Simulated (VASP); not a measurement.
```
CELL_PARAMETERS angstrom
      1.81484    -3.14340     0.00000
      1.81484     3.14340     0.00000
      0.00000     0.00000     5.82560
ATOMIC_POSITIONS crystal
  Zr 0.00000 0.00000 0.00000
  S  0.33333 0.66667 0.24949
  S  0.66667 0.33333 0.75051
```

Level of theory: PBEsol GGA, VASP's PBE PAW potentials (set 64) (plane waves; VASP). Settings: 480 eV cut-off, 10×10×6 Γ-centred mesh, Gaussian smearing of 0.050 eV, potentials Zr_sv S.

Without a dispersion term in the relaxation, distances and binding between the weakly bound layers, chains or molecules are unreliable, and so is what depends on them.

Each row applies one change to this cell, which was relaxed at other settings and keeps the small stress of the first row; at a fixed cut-off the stress holds a Pulay part, so it need not integrate to ΔE exactly. Stress is in GPa, positive when the cell is compressed.

| change | ΔE (meV/atom) | σxx | σyy | σzz | largest shear component, with its sign (GPa) | largest force (eV/Å) |
|---|---|---|---|---|---|---|
| none | 0.0 | -0.12 | -0.12 | 0.15 | 0.00 | 0.010 |
| shear strain γ_xy = +0.5 % with the ions relaxed | 0.1 | -0.07 | -0.07 | 0.24 | -0.27 | 0.004 |
| shear strain γ_xy = -0.5 % with the ions relaxed | 0.1 | -0.07 | -0.07 | 0.24 | 0.27 | 0.004 |
| shear strain γ_xy = +1.0 % with the ions relaxed | 0.4 | -0.07 | -0.06 | 0.24 | -0.54 | 0.004 |
| shear strain γ_xy = -1.0 % with the ions relaxed | 0.4 | -0.07 | -0.06 | 0.24 | 0.54 | 0.004 |
| shear strain γ_xy = +1.5 % with the ions relaxed | 0.8 | -0.08 | -0.05 | 0.23 | -0.81 | 0.003 |
| shear strain γ_xy = -1.5 % with the ions relaxed | 0.8 | -0.08 | -0.05 | 0.23 | 0.81 | 0.003 |

Failed runs are left out, and for metals the shear rows, which the mesh's noise covers.

The compound is ZrS2 in the 1T layered structure.
